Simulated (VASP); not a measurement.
Method: PBE GGA, VASP's PBE PAW potentials (set 64) (plane waves; VASP).

Input for VASP

### KPOINTS
```
Automatic
0
gamma
 4 4 1
0 0 0
```

INCAR:
```
# general
SYSTEM =Ge slab of Ge/Ag
PREC   =Normal
ENCUT  =350
LREAL  =Auto   # projection in real space or not
LASPH  =.TRUE.
SYMPREC=1E-4

# electronic loop
EDIFF  =1E-5   # SCF stop (eV)
NELM   =100   # most electronic steps
NELMIN =4
ALGO   =Normal   # blocked Davidson
LMAXMIX=4   # l cut-off of mixed one-centre charges

# smearing
ISMEAR =1
SIGMA  =0.1

# functional
GGA    =PE

# ions
IBRION =2
NSW    =70
ISIF   =2
EDIFFG =-0.03   # ionic stop

# output
LWAVE  =.TRUE.
LCHARG =.FALSE.

# other
LDIPOL =.TRUE.
IDIPOL =3
DIPOL  =0.5 0.5 0.5
```

**POSCAR**
```
Ge slab of Ge/Ag
1.0
  8.0016200000   0.0000000000   0.0000000000
 -4.0008100000   6.9296060000   0.0000000000
  0.0000000000   0.0000000000  22.3499580000
Ge
24
Direct
  0.3333330000   0.1666670000   0.3721110000
  0.0000000000   0.0000000000   0.3355710000
  0.1666670000   0.3333330000   0.5182700000
  0.3333330000   0.1666670000   0.4817300000
  0.0000000000   0.0000000000   0.6644290000
  0.1666670000   0.3333330000   0.6278890000
  0.3333330000   0.6666670000   0.3721110000
  0.0000000000   0.5000000000   0.3355710000
  0.1666670000   0.8333330000   0.5182700000
  0.3333330000   0.6666670000   0.4817300000
  0.0000000000   0.5000000000   0.6644290000
  0.1666670000   0.8333330000   0.6278890000
  0.8333330000   0.1666670000   0.3721110000
  0.5000000000   0.0000000000   0.3355710000
  0.6666670000   0.3333330000   0.5182700000
  0.8333330000   0.1666670000   0.4817300000
  0.5000000000   0.0000000000   0.6644290000
  0.6666670000   0.3333330000   0.6278890000
  0.8333330000   0.6666670000   0.3721110000
  0.5000000000   0.5000000000   0.3355710000
  0.6666670000   0.8333330000   0.5182700000
  0.8333330000   0.6666670000   0.4817300000
  0.5000000000   0.5000000000   0.6644290000
  0.6666670000   0.8333330000   0.6278890000
```

POTCAR, in this order: Ge (PBE.64 set). Program: vasp_std.

Output

**OSZICAR**
```
...
DAV:  12    -0.100234807848E+03   -0.26746E-03   -0.50937E-04   624   0.455E-02    0.224E-02
DAV:  13    -0.100235091662E+03   -0.28381E-03   -0.28148E-04   544   0.400E-02    0.120E-02
DAV:  14    -0.100235288626E+03   -0.19696E-03   -0.82599E-05   472   0.231E-02    0.855E-03
DAV:  15    -0.100235505923E+03   -0.21730E-03   -0.45166E-05   451   0.142E-02    0.475E-03
DAV:  16    -0.100235725907E+03   -0.21998E-03   -0.95946E-06   392   0.865E-03    0.283E-03
DAV:  17    -0.100235918851E+03   -0.19294E-03   -0.12752E-05   403   0.600E-03    0.188E-03
DAV:  18    -0.100236000068E+03   -0.81217E-04   -0.66974E-06   395   0.404E-03    0.658E-04
DAV:  19    -0.100236032506E+03   -0.32438E-04   -0.29491E-06   371   0.236E-03    0.359E-04
DAV:  20    -0.100236039402E+03   -0.68964E-05   -0.53269E-07   350   0.995E-04
   1 F= -.10023604E+03 E0= -.10024013E+03  d E =-.100236E+03
       N       E                     dE             d eps       ncg     rms          rms(c)
DAV:   1    -0.100344050277E+03   -0.10802E+00   -0.26690E+00   498   0.477E+00    0.502E-01
DAV:   2    -0.100363956665E+03   -0.19906E-01   -0.22390E-01   574   0.120E+00    0.174E-01
DAV:   3    -0.100363485985E+03    0.47068E-03   -0.78087E-03   688   0.244E-01    0.899E-02
DAV:   4    -0.100363615902E+03   -0.12992E-03   -0.10085E-03   606   0.879E-02    0.491E-02
DAV:   5    -0.100363650077E+03   -0.34175E-04   -0.78243E-05   603   0.280E-02    0.127E-02
DAV:   6    -0.100363669621E+03   -0.19543E-04   -0.11649E-05   345   0.107E-02    0.392E-03
DAV:   7    -0.100363683488E+03   -0.13867E-04   -0.30133E-06   321   0.544E-03    0.187E-03
DAV:   8    -0.100363699665E+03   -0.16177E-04   -0.12075E-06   310   0.349E-03    0.618E-04
DAV:   9    -0.100363712492E+03   -0.12827E-04   -0.41694E-07   290   0.194E-03    0.431E-04
DAV:  10    -0.100363721883E+03   -0.93908E-05   -0.20171E-07   310   0.106E-03
   2 F= -.10036372E+03 E0= -.10036771E+03  d E =-.127682E+00
       N       E                     dE             d eps       ncg     rms          rms(c)
DAV:   1    -0.100378985721E+03   -0.15273E-01   -0.77124E-01   498   0.256E+00    0.264E-01
DAV:   2    -0.100384588968E+03   -0.56032E-02   -0.62992E-02   574   0.642E-01    0.905E-02
DAV:   3    -0.100384477823E+03    0.11115E-03   -0.21670E-03   691   0.128E-01    0.474E-02
DAV:   4    -0.100384515351E+03   -0.37528E-04   -0.24818E-04   592   0.448E-02    0.257E-02
DAV:   5    -0.100384530401E+03   -0.15050E-04   -0.24279E-05   372   0.162E-02    0.579E-03
DAV:   6    -0.100384538734E+03   -0.83336E-05   -0.50365E-06   282   0.756E-03
   3 F= -.10038454E+03 E0= -.10038664E+03  d E =-.148499E+00
       N       E                     dE             d eps       ncg     rms          rms(c)
DAV:   1    -0.100385154359E+03   -0.62396E-03   -0.51391E-02   493   0.659E-01    0.681E-02
DAV:   2    -0.100385533735E+03   -0.37938E-03   -0.41592E-03   566   0.165E-01    0.237E-02
DAV:   3    -0.100385524865E+03    0.88697E-05   -0.13152E-04   651   0.322E-02    0.126E-02
DAV:   4    -0.100385531435E+03   -0.65706E-05   -0.16629E-05   322   0.119E-02
   4 F= -.10038553E+03 E0= -.10038719E+03  d E =-.149492E+00
       N       E                     dE             d eps       ncg     rms          rms(c)
DAV:   1    -0.100442881889E+03   -0.57357E-01   -0.12699E+00   488   0.316E+00    0.264E-01
DAV:   2    -0.100450952216E+03   -0.80703E-02   -0.88026E-02   571   0.746E-01    0.124E-01
DAV:   3    -0.100450660734E+03    0.29148E-03   -0.24167E-03   609   0.151E-01    0.813E-02
DAV:   4    -0.100450587918E+03    0.72816E-04   -0.73773E-04   592   0.709E-02    0.312E-02
DAV:   5    -0.100450592137E+03   -0.42192E-05   -0.96988E-05   561   0.319E-02
   5 F= -.10045059E+03 E0= -.10045253E+03  d E =-.650607E-01
       N       E                     dE             d eps       ncg     rms          rms(c)
DAV:   1    -0.100515186647E+03   -0.64599E-01   -0.11344E+01   488   0.944E+00    0.816E-01
DAV:   2    -0.100589303017E+03   -0.74116E-01   -0.82147E-01   563   0.227E+00    0.386E-01
DAV:   3    -0.100586864944E+03    0.24381E-02   -0.23753E-02   625   0.474E-01    0.260E-01
DAV:   4    -0.100586143359E+03    0.72159E-03   -0.68581E-03   571   0.219E-01    0.103E-01
DAV:   5    -0.100586122873E+03    0.20486E-04   -0.98517E-04   571   0.101E-01    0.409E-02
DAV:   6    -0.100586109593E+03    0.13280E-04   -0.15785E-04   587   0.381E-02    0.194E-02
DAV:   7    -0.100586107478E+03    0.21157E-05   -0.63185E-05   539   0.206E-02
   6 F= -.10058611E+03 E0= -.10058938E+03  d E =-.200576E+00
       N       E                     dE             d eps       ncg     rms          rms(c)
DAV:   1    -0.100322073074E+03    0.26404E+00   -0.44683E+01   488   0.187E+01    0.170E+00
DAV:   2    -0.100633414655E+03   -0.31134E+00   -0.33074E+00   563   0.458E+00    0.809E-01
DAV:   3    -0.100622975689E+03    0.10439E-01   -0.81001E-02   598   0.931E-01    0.564E-01
DAV:   4    -0.100622232218E+03    0.74347E-03   -0.20244E-02   584   0.376E-01    0.289E-01
DAV:   5    -0.100622309116E+03   -0.76898E-04   -0.45218E-03   593   0.188E-01    0.673E-02
DAV:   6    -0.100622350101E+03   -0.40985E-04   -0.94561E-04   576   0.836E-02    0.339E-02
DAV:   7    -0.100622360823E+03   -0.10722E-04   -0.83893E-05   648   0.234E-02    0.201E-02
DAV:   8    -0.100622392038E+03   -0.31215E-04   -0.12138E-05   390   0.109E-02    0.775E-03
DAV:   9    -0.100622430857E+03   -0.38819E-04   -0.11310E-05   358   0.806E-03    0.392E-03
DAV:  10    -0.100622480507E+03   -0.49649E-04   -0.81997E-06   363   0.837E-03    0.167E-03
DAV:  11    -0.100622510563E+03   -0.30056E-04   -0.52293E-06   353   0.453E-03    0.170E-03
DAV:  12    -0.100622534646E+03   -0.24083E-04   -0.17036E-06   332   0.266E-03    0.877E-04
DAV:  13    -0.100622544899E+03   -0.10254E-04   -0.52468E-07   287   0.142E-03    0.919E-04
DAV:  14    -0.100622558272E+03   -0.13373E-04   -0.29287E-07   300   0.119E-03    0.323E-04
DAV:  15    -0.100622561446E+03   -0.31743E-05   -0.89582E-08   274   0.688E-04
   7 F= -.10062256E+03 E0= -.10061884E+03  d E =-.237030E+00
       N       E                     dE             d eps       ncg     rms          rms(c)
DAV:   1    -0.100605564452E+03    0.16994E-01   -0.62450E+00   488   0.702E+00    0.578E-01
DAV:   2    -0.100644608966E+03   -0.39045E-01   -0.41197E-01   563   0.165E+00    0.259E-01
DAV:   3    -0.100643616577E+03    0.99239E-03   -0.10189E-02   630   0.308E-01    0.159E-01
DAV:   4    -0.100643599579E+03    0.16998E-04   -0.20441E-03   576   0.125E-01    0.750E-02
DAV:   5    -0.100643658630E+03   -0.59051E-04   -0.34511E-04   609   0.541E-02    0.196E-02
DAV:   6    -0.100643666973E+03   -0.83428E-05   -0.48388E-05   544   0.193E-02
   8 F= -.10064367E+03 E0= -.10064256E+03  d E =-.258136E+00
       N       E                     dE             d eps       ncg     rms          rms(c)
DAV:   1    -0.100641620587E+03    0.20380E-02   -0.13794E+00   493   0.335E+00    0.315E-01
DAV:   2    -0.100651412431E+03   -0.97918E-02   -0.10742E-01   576   0.854E-01    0.124E-01
DAV:   3    -0.100651156068E+03    0.25636E-03   -0.31932E-03   678   0.169E-01    0.753E-02
DAV:   4    -0.100651133717E+03    0.22351E-04   -0.49772E-04   584   0.614E-02    0.320E-02
DAV:   5    -0.100651128960E+03    0.47568E-05   -0.56756E-05   582   0.226E-02
   9 F= -.10065113E+03 E0= -.10065057E+03  d E =-.746199E-02
       N       E                     dE             d eps       ncg     rms          rms(c)
DAV:   1    -0.100651536702E+03   -0.40299E-03   -0.78057E-02   493   0.796E-01    0.725E-02
DAV:   2    -0.100652085206E+03   -0.54850E-03   -0.60163E-03   571   0.204E-01    0.286E-02
DAV:   3    -0.100652076236E+03    0.89704E-05   -0.18695E-04   665   0.400E-02    0.176E-02
DAV:   4    -0.100652077607E+03   -0.13715E-05   -0.23022E-05   398   0.141E-02
  10 F= -.10065208E+03 E0= -.10065144E+03  d E =-.841063E-02
```

### OUTCAR
```
------------------------ aborting loop because EDIFF is reached ----------------------------------------
  FORCE on cell =-STRESS in cart. coord.  units (eV):
  Direction    XX          YY          ZZ          XY          YZ          ZX
  --------------------------------------------------------------------------------------
  Total       10.8220382     10.8220376     -0.1264453     -0.0000000      0.0000000     -0.0000000
  in kB       13.9912484     13.9912476     -0.1634745     -0.0000000      0.0000000     -0.0000000
  external PRESSURE =       9.2730072 kB  Pullay stress =       0.0000000 kB
  volume of cell :     1239.26
      direct lattice vectors                 reciprocal lattice vectors
     8.001620000  0.000000000  0.000000000     0.124974693  0.072154174  0.000000000
    -4.000810000  6.929606000  0.000000000     0.000000000  0.144308349  0.000000000
     0.000000000  0.000000000 22.349958000     0.000000000  0.000000000  0.044742813
 POSITION                                       TOTAL-FORCE (eV/Angst)
 -----------------------------------------------------------------------------------
      2.00040      1.15494      8.15295         0.000000     -0.000000      0.013691
      0.00000      0.00000      7.32446        -0.000000      0.000000     -0.003129
      0.00000      2.30987     11.60505         0.000000     -0.000000     -0.004785
      2.00040      1.15494     10.74491         0.000000     -0.000000      0.004785
      0.00000      0.00000     15.02550         0.000000     -0.000000      0.003129
      0.00000      2.30987     14.19700        -0.000000      0.000000     -0.013691
     -0.00000      4.61974      8.15295        -0.000000     -0.000000      0.013691
     -2.00041      3.46480      7.32446        -0.000000      0.000000     -0.003129
     -2.00040      5.77467     11.60505         0.000000      0.000000     -0.004785
     -0.00000      4.61974     10.74491         0.000000     -0.000000      0.004785
     -2.00041      3.46480     15.02550         0.000000      0.000000      0.003129
     -2.00040      5.77467     14.19700        -0.000000      0.000000     -0.013691
      6.00121      1.15494      8.15295         0.000000      0.000000      0.013691
      4.00081      0.00000      7.32446        -0.000000      0.000000     -0.003129
      4.00081      2.30987     11.60505        -0.000000      0.000000     -0.004785
      6.00121      1.15494     10.74491        -0.000000     -0.000000      0.004785
      4.00081      0.00000     15.02550         0.000000     -0.000000      0.003129
      4.00081      2.30987     14.19700        -0.000000      0.000000     -0.013691
      4.00081      4.61974      8.15295        -0.000000     -0.000000      0.013691
      2.00041      3.46480      7.32446        -0.000000      0.000000     -0.003129
      2.00041      5.77467     11.60505         0.000000      0.000000     -0.004785
      4.00081      4.61974     10.74491         0.000000     -0.000000      0.004785
      2.00041      3.46480     15.02550         0.000000      0.000000      0.003129
      2.00041      5.77467     14.19700        -0.000000     -0.000000     -0.013691
 -----------------------------------------------------------------------------------
    total drift:                                0.000000      0.000000      0.000000
  FREE ENERGIE OF THE ION-ELECTRON SYSTEM (eV)
  ---------------------------------------------------
  free  energy   TOTEN  =      -100.6520776072 eV

  energy  without entropy=     -100.6501589770  energy(sigma->0) =     -100.65143806

 reached required accuracy - stopping structural energy minimisation
```
(Selected blocks of OUTCAR.)

File CONTCAR:
```
Ge slab of Ge/Ag
   1.00000000000000
     8.0016200000000008    0.0000000000000000    0.0000000000000000
    -4.0008100000000004    6.9296059999999997    0.0000000000000000
     0.0000000000000000    0.0000000000000000   22.3499580000000009
  Ge
    24
Direct
     0.3333330000000032    0.1666669999999968    0.3647860786921632
     0.0000000000000000    0.0000000000000000    0.3277169266121049
     0.1666669999999968    0.3333330000000032    0.5192426479537654
     0.3333330000000032    0.1666669999999968    0.4807573520462343
     0.0000000000000000    0.0000000000000000    0.6722830733878953
     0.1666669999999968    0.3333330000000032    0.6352139213078369
     0.3333330000000032    0.6666669999999968    0.3647860786921632
     0.0000000000000000    0.5000000000000000    0.3277169266121049
     0.1666669999999968    0.8333330000000032    0.5192426479537654
     0.3333330000000032    0.6666669999999968    0.4807573520462343
     0.0000000000000000    0.5000000000000000    0.6722830733878953
     0.1666669999999968    0.8333330000000032    0.6352139213078369
     0.8333330000000032    0.1666669999999968    0.3647860786921632
     0.5000000000000000    0.0000000000000000    0.3277169266121049
     0.6666669999999968    0.3333330000000032    0.5192426479537654
     0.8333330000000032    0.1666669999999968    0.4807573520462343
     0.5000000000000000    0.0000000000000000    0.6722830733878953
     0.6666669999999968    0.3333330000000032    0.6352139213078369
     0.8333330000000032    0.6666669999999968    0.3647860786921632
     0.5000000000000000    0.5000000000000000    0.3277169266121049
     0.6666669999999968    0.8333330000000032    0.5192426479537654
     0.8333330000000032    0.6666669999999968    0.4807573520462343
     0.5000000000000000    0.5000000000000000    0.6722830733878953
     0.6666669999999968    0.8333330000000032    0.6352139213078369
```

The cell is a thin slab with vacuum, built from Ge (diamond) and cut normal to the cube's body diagonal. Both faces are bare and unreconstructed. The symmetry of the start lets atoms move only along the surface normal, so the surface can't reconstruct as real germanium does. The cell was held fixed and stays under in-plane compression, as the stress shows. The relaxed positions and energy are thus those of this constrained slab, not of the real surface.
